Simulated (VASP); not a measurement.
Level of theory: PBE GGA, VASP's PBE PAW potentials (set 64) (plane waves; VASP).

VASP ran on this input.

**INCAR**
```
SYSTEM=AlN
PREC=Accurate; ENCUT=600; LREAL=.FALSE.
LASPH=.TRUE.
EDIFF=1E-7; NELM=100; ALGO=Normal
ISMEAR=0; SIGMA=0.05
GGA=PE
ISIF=2
LWAVE=.FALSE.; LCHARG=.FALSE.
```

**POSCAR**
```
AlN
1.0
 -0.0440109863   2.2005493169   2.2005493169
  2.1565383306   0.0000000000   2.1565383306
  2.2005493169   2.2005493169  -0.0440109863
Al N
1 1
Cartesian
  0.0000000000   0.0000000000   0.0000000000
  1.0782691653   1.1002746585   1.0782691653
```

File KPOINTS:
```
Automatic mesh
0
Gamma
10 10 10
0 0 0
```

POTCAR, in this order: Al N (PBE.64 set). Program: vasp_std.

Task: What will the output report for the number of irreducible k-points (NKPTS), number of bands (NBANDS), largest plane-wave count, number of space-group operations, FFT grid (NGX, NGY, NGZ)?

Result: 
```
Item                                           Value
--------------------------------------  ------------
number of irreducible k-points (NKPTS)           171
number of bands (NBANDS)                           8
largest plane-wave count                         726
number of space-group operations                   4
FFT grid (NGX, NGY, NGZ)                28 × 24 × 28
```

The compound is AlN in the zinc blende structure, a metastable form; wurtzite is the usual one. This cell was strained or had an atom moved on purpose.
